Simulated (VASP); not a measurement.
# Mo: interstitial H from one void to a neighbouring one, part 2 of 2

Aim: the barrier for one hop in Mo: interstitial H from one void to a neighbouring one.

VASP 6.6.1, plane waves and PAW; the level of theory is named at each step.

So far. Step 3 (Relax the start): The run ended after 9 ionic steps, 0.751 eV below its first step, once the forces on the free atoms met EDIFFG = -0.05. Step 4 (Relax the end): The run ended after 9 ionic steps, 0.708 eV below its first step, once the forces on the free atoms met EDIFFG = -0.05.

## (5) Nudged elastic band

Images on a straight line between the ends relax across the path, while springs keep them spaced along it.

File INCAR:

```
SYSTEM = Mo54H
PREC = Normal
ENCUT = 280
EDIFF = 1E-05
NELM = 120
ISMEAR = 1
SIGMA = 0.15
LREAL = Auto
ALGO = Fast
GGA = PS
NBANDS = 204
LASPH = .TRUE.
LWAVE = .FALSE.
LCHARG = .FALSE.
NCORE = 2
IMAGES = 3
SPRING = -5
IBRION = 1
POTIM = 0.3
NSW = 50
EDIFFG = -0.05
ISYM = 0
ISIF = 0
```

File POSCAR:

```
Mo54H
1.0
    9.3644160156      0.0000000000      0.0000000000
    0.0000000000      9.3644160156      0.0000000000
    0.0000000000      0.0000000000      9.3644160156
Mo H
54 1
Direct
    0.9997914886      0.9959859734      0.9925800971
    0.3334641587      0.9998875526      0.9992764492
    0.6661341603      0.9998809782      0.9990329050
    0.0000013365      0.3345240519      0.9987370145
    0.0000652408      0.9955514263      0.3411067791
    0.1744351288      0.1707906004      0.1663694320
    0.3341329130      0.3342402461      0.9992679391
    0.3338228618      0.9995893467      0.3334537958
    0.5001686801      0.1672136647      0.1658467087
    0.6659000159      0.3342895291      0.9989879689
    0.6663756280      0.9995787023      0.3332198914
    0.8257187898      0.1707587180      0.1660407293
    0.9999940151      0.6660874364      0.9995349494
    0.0002515705      0.3342913889      0.3346580052
    0.1667286754      0.5006867932      0.1658448387
    0.3330722313      0.6667642048      0.9993222626
    0.9999354809      0.9993419794      0.6666790011
    0.1674205900      0.1665363584      0.5000426536
    0.3343881476      0.3338709680      0.3333907554
    0.5003126931      0.5004614083      0.1655342116
    0.6667216926      0.6668104456      0.9989658323
    0.3331963197      0.9998693794      0.6663170506
    0.5002900493      0.1665316768      0.4991645209
    0.6662342350      0.3339232764      0.3332279380
    0.8337549138      0.5005843326      0.1656633413
    0.6666338486      0.9998713131      0.6660614739
    0.8332093446      0.1665360436      0.4997722255
    0.0001974932      0.6656725801      0.3328731634
    0.1679746053      0.8321513776      0.1658649394
    0.0002011162      0.3326451992      0.6666277710
    0.1670292967      0.4996294176      0.4991264449
    0.3333969748      0.6664854633      0.3327573247
    0.5000258188      0.8339302564      0.1653820018
    0.1670082513      0.1668517260      0.8328618260
    0.3335395836      0.3331709604      0.6663939683
    0.5003291680      0.5001900857      0.4993678119
    0.6670439652      0.6664999426      0.3324485614
    0.8320543155      0.8320953440      0.1655943813
    0.4999470548      0.1668277050      0.8327952482
    0.6668105966      0.3333173109      0.6661974638
    0.8336766284      0.4996273269      0.4989245420
    0.8328166352      0.1668068052      0.8324114393
    0.0001808578      0.6660178535      0.6661451777
    0.1673855101      0.8322642303      0.5000735737
    0.1667476012      0.4999470577      0.8327021553
    0.3339573973      0.6661969256      0.6660684182
    0.5002053267      0.8331436131      0.4988486510
    0.5000654560      0.5004913918      0.8317075565
    0.6662932200      0.6662422423      0.6657869998
    0.8330875035      0.8322974867      0.4997165446
    0.8334320172      0.4999003632      0.8325045260
    0.1670173676      0.8326867415      0.8318304840
    0.4999048328      0.8334133237      0.8321199060
    0.8328698710      0.8325010129      0.8315803355
    0.9999943350      0.0834311390      0.1672033300
```

File KPOINTS:

```
Automatic mesh
0
Monkhorst-Pack
2 2 2
0 0 0
```

File 00/POSCAR:

```
Mo54H
1.0
    9.3644160156      0.0000000000      0.0000000000
    0.0000000000      9.3644160156      0.0000000000
    0.0000000000      0.0000000000      9.3644160156
Mo H
54 1
Direct
    0.9997914886      0.9959859734      0.9925800971
    0.3334641587      0.9998875526      0.9992764492
    0.6661341603      0.9998809782      0.9990329050
    0.0000013365      0.3345240519      0.9987370145
    0.0000652408      0.9955514263      0.3411067791
    0.1744351288      0.1707906004      0.1663694320
    0.3341329130      0.3342402461      0.9992679391
    0.3338228618      0.9995893467      0.3334537958
    0.5001686801      0.1672136647      0.1658467087
    0.6659000159      0.3342895291      0.9989879689
    0.6663756280      0.9995787023      0.3332198914
    0.8257187898      0.1707587180      0.1660407293
    0.9999940151      0.6660874364      0.9995349494
    0.0002515705      0.3342913889      0.3346580052
    0.1667286754      0.5006867932      0.1658448387
    0.3330722313      0.6667642048      0.9993222626
    0.9999354809      0.9993419794      0.6666790011
    0.1674205900      0.1665363584      0.5000426536
    0.3343881476      0.3338709680      0.3333907554
    0.5003126931      0.5004614083      0.1655342116
    0.6667216926      0.6668104456      0.9989658323
    0.3331963197      0.9998693794      0.6663170506
    0.5002900493      0.1665316768      0.4991645209
    0.6662342350      0.3339232764      0.3332279380
    0.8337549138      0.5005843326      0.1656633413
    0.6666338486      0.9998713131      0.6660614739
    0.8332093446      0.1665360436      0.4997722255
    0.0001974932      0.6656725801      0.3328731634
    0.1679746053      0.8321513776      0.1658649394
    0.0002011162      0.3326451992      0.6666277710
    0.1670292967      0.4996294176      0.4991264449
    0.3333969748      0.6664854633      0.3327573247
    0.5000258188      0.8339302564      0.1653820018
    0.1670082513      0.1668517260      0.8328618260
    0.3335395836      0.3331709604      0.6663939683
    0.5003291680      0.5001900857      0.4993678119
    0.6670439652      0.6664999426      0.3324485614
    0.8320543155      0.8320953440      0.1655943813
    0.4999470548      0.1668277050      0.8327952482
    0.6668105966      0.3333173109      0.6661974638
    0.8336766284      0.4996273269      0.4989245420
    0.8328166352      0.1668068052      0.8324114393
    0.0001808578      0.6660178535      0.6661451777
    0.1673855101      0.8322642303      0.5000735737
    0.1667476012      0.4999470577      0.8327021553
    0.3339573973      0.6661969256      0.6660684182
    0.5002053267      0.8331436131      0.4988486510
    0.5000654560      0.5004913918      0.8317075565
    0.6662932200      0.6662422423      0.6657869998
    0.8330875035      0.8322974867      0.4997165446
    0.8334320172      0.4999003632      0.8325045260
    0.1670173676      0.8326867415      0.8318304840
    0.4999048328      0.8334133237      0.8321199060
    0.8328698710      0.8325010129      0.8315803355
    0.9999943350      0.0834311390      0.1672033300
```

File 01/POSCAR:

```
Mo54H
1.0
    9.3644160156      0.0000000000      0.0000000000
    0.0000000000      9.3644160156      0.0000000000
    0.0000000000      0.0000000000      9.3644160156
Mo H
54 1
Direct
    0.9998735261      0.9951259242      0.9933662051
    0.3335341548      0.9997110826      0.9992992135
    0.6661879702      0.9996626818      0.9991258890
    0.0001758219      0.3360569300      0.9979017652
   -0.0000032903      0.9963330415      0.3393492059
    0.1744925664      0.1696480434      0.1673119894
    0.3341757877      0.3340472633      0.9992603383
    0.3338652517      0.9995489244      0.3335329131
    0.5001269151      0.1668953573      0.1659640773
    0.6661612906      0.3340462588      0.9990461805
    0.6661686730      0.9995058310      0.3333508502
    0.8255979531      0.1695783940      0.1670814578
    1.0001561377      0.6661971226      0.9993638791
    0.0002406377      0.3343684352      0.3344796873
    0.1670078414      0.5005200982      0.1658307669
    0.3332880105      0.6666426543      0.9992933336
    0.9998436252      0.9995344436      0.6664263171
    0.1670635698      0.1665513783      0.4999929559
    0.3343916655      0.3338157619      0.3334368330
    0.5003881366      0.5001654933      0.1655908768
    0.6668951854      0.6666372619      0.9990218868
    0.3330642348      0.9998973637      0.6663106053
    0.5001152518      0.1664719573      0.4992981752
    0.6662010391      0.3337826128      0.3333475406
    0.8337167054      0.5003524092      0.1657335781
    0.6665703350      0.9998321236      0.6661367636
    0.8331463580      0.1664666126      0.4998253252
    0.0002106212      0.6659138632      0.3326747430
    0.1678011570      0.8322855344      0.1658822026
    0.0001581992      0.3328236219      0.6663026617
    0.1669981697      0.4996766485      0.4990571019
    0.3334683432      0.6665145786      0.3327530072
    0.5000585599      0.8336407960      0.1654787880
    0.1672021763      0.1667070703      0.8325094579
    0.3334559745      0.3332168725      0.6663397304
    0.5002812807      0.5001380782      0.4994226813
    0.6669962675      0.6664480705      0.3325335691
    0.8322922428      0.8321707448      0.1657294164
    0.4999181895      0.1666261973      0.8328959550
    0.6668375992      0.3332561066      0.6662450322
    0.8336233360      0.4995972349      0.4989392330
    0.8326091145      0.1666410955      0.8322229539
    0.0001549993      0.6661885784      0.6659702833
    0.1671220497      0.8325681618      0.4998046349
    0.1669398655      0.5000828215      0.8323902721
    0.3339449032      0.6663115522      0.6659654190
    0.5000540808      0.8329921908      0.4990347808
    0.5001681440      0.5002214164      0.8318797108
    0.6662940384      0.6663150323      0.6657375257
    0.8330778778      0.8325214379      0.4995576718
    0.8334403193      0.4999983168      0.8322580951
    0.1670311565      0.8325935905      0.8318006204
    0.4999579271      0.8332229904      0.8321784724
    0.8329044643      0.8323990522      0.8316505084
    0.9999602640      0.1042546757      0.1465244808
```

File 02/POSCAR:

```
Mo54H
1.0
    9.3644160156      0.0000000000      0.0000000000
    0.0000000000      9.3644160156      0.0000000000
    0.0000000000      0.0000000000      9.3644160156
Mo H
54 1
Direct
    0.9999555636      0.9942658751      0.9941523130
    0.3336041508      0.9995346126      0.9993219778
    0.6662417802      0.9994443854      0.9992188730
    0.0003503073      0.3375898082      0.9970665160
   -0.0000718215      0.9971146568      0.3375916328
    0.1745500041      0.1685054864      0.1682545467
    0.3342186624      0.3338542806      0.9992527376
    0.3339076416      0.9995085021      0.3336120304
    0.5000851501      0.1665770500      0.1660814458
    0.6664225654      0.3338029884      0.9991043920
    0.6659617180      0.9994329596      0.3334818089
    0.8254771164      0.1683980699      0.1681221863
    1.0003182604      0.6663068087      0.9991928088
    0.0002297048      0.3344454814      0.3343013694
    0.1672870074      0.5003534032      0.1658166951
    0.3335037897      0.6665211039      0.9992644046
    0.9997517696      0.9997269078      0.6661736332
    0.1667065496      0.1665663982      0.4999432582
    0.3343951834      0.3337605557      0.3334829106
    0.5004635800      0.4998695784      0.1656475420
    0.6670686781      0.6664640782      0.9990779412
    0.3329321499      0.9999253480      0.6663041600
    0.4999404544      0.1664122378      0.4994318296
    0.6661678432      0.3336419493      0.3334671433
    0.8336784970      0.5001204858      0.1658038149
    0.6665068214      0.9997929342      0.6662120534
    0.8330833714      0.1663971815      0.4998784250
    0.0002237492      0.6661551463      0.3324763226
    0.1676277087      0.8324196912      0.1658994658
    0.0001152821      0.3330020447      0.6659775523
    0.1669670428      0.4997238794      0.4989877590
    0.3335397115      0.6665436940      0.3327486897
    0.5000913010      0.8333513356      0.1655755742
    0.1673961013      0.1665624146      0.8321570898
    0.3333723655      0.3332627846      0.6662854925
    0.5002333934      0.5000860706      0.4994775507
    0.6669485697      0.6663961984      0.3326185768
    0.8325301701      0.8322461456      0.1658644516
    0.4998893242      0.1664246896      0.8329966618
    0.6668646018      0.3331949023      0.6662926006
    0.8335700436      0.4995671430      0.4989539241
    0.8324015938      0.1664753857      0.8320344686
    0.0001291408      0.6663593034      0.6657953890
    0.1668585892      0.8328720932      0.4995356962
    0.1671321298      0.5002185853      0.8320783890
    0.3339324090      0.6664261788      0.6658624199
    0.4999028349      0.8328407686      0.4992209106
    0.5002708320      0.4999514410      0.8320518650
    0.6662948567      0.6663878223      0.6656880516
    0.8330682520      0.8327453892      0.4993987991
    0.8334486213      0.5000962704      0.8320116642
    0.1670449454      0.8325004396      0.8317707569
    0.5000110214      0.8330326570      0.8322370388
    0.8329390576      0.8322970914      0.8317206812
    0.9999261929      0.1250782124      0.1258456316
```

File 03/POSCAR:

```
Mo54H
1.0
    9.3644160156      0.0000000000      0.0000000000
    0.0000000000      9.3644160156      0.0000000000
    0.0000000000      0.0000000000      9.3644160156
Mo H
54 1
Direct
    1.0000376012      0.9934058260      0.9949384210
    0.3336741469      0.9993581425      0.9993447421
    0.6662955901      0.9992260890      0.9993118570
    0.0005247926      0.3391226863      0.9962312667
   -0.0001403526      0.9978962720      0.3358340596
    0.1746074418      0.1673629294      0.1691971040
    0.3342615371      0.3336612978      0.9992451368
    0.3339500316      0.9994680798      0.3336911476
    0.5000433850      0.1662587426      0.1661988144
    0.6666838401      0.3335597180      0.9991626036
    0.6657547631      0.9993600882      0.3336127677
    0.8253562797      0.1672177458      0.1691629149
    1.0004803830      0.6664164948      0.9990217386
    0.0002187720      0.3345225277      0.3341230514
    0.1675661734      0.5001867081      0.1658026233
    0.3337195689      0.6663995534      0.9992354756
    0.9996599139      0.9999193721      0.6659209492
    0.1663495293      0.1665814180      0.4998935605
    0.3343987012      0.3337053496      0.3335289881
    0.5005390235      0.4995736634      0.1657042071
    0.6672421708      0.6662908946      0.9991339957
    0.3328000650      0.9999533322      0.6662977147
    0.4997656569      0.1663525182      0.4995654839
    0.6661346473      0.3335012858      0.3335867459
    0.8336402885      0.4998885625      0.1658740517
    0.6664433078      0.9997537447      0.6662873431
    0.8330203847      0.1663277504      0.4999315248
    0.0002368773      0.6663964295      0.3322779021
    0.1674542604      0.8325538481      0.1659167291
    0.0000723651      0.3331804674      0.6656524429
    0.1669359158      0.4997711102      0.4989184160
    0.3336110798      0.6665728093      0.3327443722
    0.5001240421      0.8330618753      0.1656723604
    0.1675900263      0.1664177588      0.8318047218
    0.3332887564      0.3333086967      0.6662312546
    0.5001855060      0.5000340630      0.4995324201
    0.6669008720      0.6663443263      0.3327035846
    0.8327680974      0.8323215463      0.1659994867
    0.4998604588      0.1662231818      0.8330973685
    0.6668916043      0.3331336980      0.6663401690
    0.8335167513      0.4995370510      0.4989686151
    0.8321940731      0.1663096760      0.8318459832
    0.0001032822      0.6665300284      0.6656204946
    0.1665951288      0.8331760246      0.4992667574
    0.1673243940      0.5003543491      0.8317665058
    0.3339199148      0.6665408054      0.6657594207
    0.4997515890      0.8326893464      0.4994070405
    0.5003735199      0.4996814656      0.8322240192
    0.6662956750      0.6664606123      0.6656385774
    0.8330586262      0.8329693404      0.4992399264
    0.8334569234      0.5001942239      0.8317652334
    0.1670587344      0.8324072886      0.8317408934
    0.5000641157      0.8328423236      0.8322956051
    0.8329736508      0.8321951307      0.8317908541
    0.9998921218      0.1459017492      0.1051667823
```

File 04/POSCAR:

```
Mo54H
1.0
    9.3644160156      0.0000000000      0.0000000000
    0.0000000000      9.3644160156      0.0000000000
    0.0000000000      0.0000000000      9.3644160156
Mo H
54 1
Direct
    1.0001196387      0.9925457768      0.9957245290
    0.3337441430      0.9991816725      0.9993675064
    0.6663494000      0.9990077926      0.9994048410
    0.0006992780      0.3406555644      0.9953960174
   -0.0002088838      0.9986778872      0.3340764865
    0.1746648794      0.1662203724      0.1701396614
    0.3343044118      0.3334683150      0.9992375360
    0.3339924215      0.9994276575      0.3337702649
    0.5000016200      0.1659404352      0.1663161830
    0.6669451148      0.3333164477      0.9992208152
    0.6655478081      0.9992872169      0.3337437264
    0.8252354430      0.1660374218      0.1702036434
    1.0006425057      0.6665261810      0.9988506683
    0.0002078392      0.3345995740      0.3339447335
    0.1678453394      0.5000200131      0.1657885515
    0.3339353481      0.6662780030      0.9992065466
    0.9995680582      1.0001118363      0.6656682652
    0.1659925091      0.1665964379      0.4998438628
    0.3344022191      0.3336501435      0.3335750657
    0.5006144670      0.4992777485      0.1657608723
    0.6674156636      0.6661177109      0.9991900502
    0.3326679801      0.9999813165      0.6662912694
    0.4995908594      0.1662927987      0.4996991382
    0.6661014514      0.3333606222      0.3337063485
    0.8336020801      0.4996566391      0.1659442885
    0.6663797942      0.9997145552      0.6663626328
    0.8329573981      0.1662583194      0.4999846245
    0.0002500053      0.6666377126      0.3320794817
    0.1672808121      0.8326880049      0.1659339923
    0.0000294480      0.3333588901      0.6653273336
    0.1669047888      0.4998183411      0.4988490730
    0.3336824482      0.6666019246      0.3327400547
    0.5001567832      0.8327724149      0.1657691466
    0.1677839513      0.1662731031      0.8314523537
    0.3332051473      0.3333546088      0.6661770167
    0.5001376187      0.4999820555      0.4995872895
    0.6668531743      0.6662924542      0.3327885923
    0.8330060247      0.8323969471      0.1661345218
    0.4998315935      0.1660216741      0.8331980753
    0.6669186069      0.3330724937      0.6663877374
    0.8334634589      0.4995069590      0.4989833061
    0.8319865524      0.1661439663      0.8316574978
    0.0000774237      0.6667007533      0.6654456002
    0.1663316684      0.8334799561      0.4989978186
    0.1675166583      0.5004901129      0.8314546226
    0.3339074207      0.6666554320      0.6656564215
    0.4996003431      0.8325379241      0.4995931703
    0.5004762079      0.4994114902      0.8323961735
    0.6662964934      0.6665334023      0.6655891033
    0.8330490005      0.8331932916      0.4990810536
    0.8334652254      0.5002921775      0.8315188025
    0.1670725233      0.8323141377      0.8317110298
    0.5001172100      0.8326519903      0.8323541715
    0.8330082441      0.8320931699      0.8318610270
    0.9998580508      0.1667252859      0.0844879331
```

PAW data sets: Mo and H (PBE family, release 64).

Run with:

```sh
$ mpirun -np 6 vasp_std
```

Run time: 6.4 min. Hardware: 6 MPI ranks of AMD EPYC 9R45, shared host; peak memory 1.4 GiB.

The path, image by image:

```
image  path (A)  energy (eV)     H55: x, y, z (Å)
    0     0.000       0.0000  9.364, 0.781, 1.566
    1     0.294       0.0745  9.366, 1.002, 1.417
    2     0.587       0.1657  9.365, 1.209, 1.217
    3     0.879       0.0825  9.365, 1.409, 1.011
    4     1.173       0.0011  9.363, 1.561, 0.791
```

This step gave:

| Property | Result |
| --- | --- |
| electronic cycles | 54 |
| path length | 1.173 Å |
| barrier | 0.1657 eV |
| barrier in the reverse direction | 0.1645 eV |
| barrier from a spline through the images | 0.1657 eV |
| reaction energy | 0.001148 eV |

What the program prints for this run, and its count of cycles, belong to image 1; the force that counts for the threshold is the band's, across the path.

## (6) Summary of results

- hop: interstitial H from one void to a neighbouring one
- barrier: 0.166 eV
- barrier in the reverse direction: 0.165 eV
- barrier from a spline through the images: 0.166 eV
- reaction energy: 0.00115 eV
- path length: 1.17 Å

The barrier is 0.17 eV forwards and 0.16 eV backwards. With an attempt frequency of 10¹³ per second, taken as a typical value, this barrier gives about 10^10 hops a second at 300 K. Both ends are alike and an image sits at the midpoint, which is the saddle if the path is symmetric. The band met its force threshold after 7 steps. Cell and mesh are small and were not tested. The band started on a straight line, so other routes may lie lower.

[Lines on the potential files, build, host, timing and source positions are cut from VASP's logs without a mark.]

[Logs are printed without paths, hosts, clocks, repeated set-up lines and the standing remarks that a program may print on its own settings, such as how far it seeks lower states.]

[Hosts, paths, dates, database ids (printed as entryN), source tags and the programs' standing remarks are cut or masked in the printed files.]

[Runs that stopped without an error message from VASP are left out.]
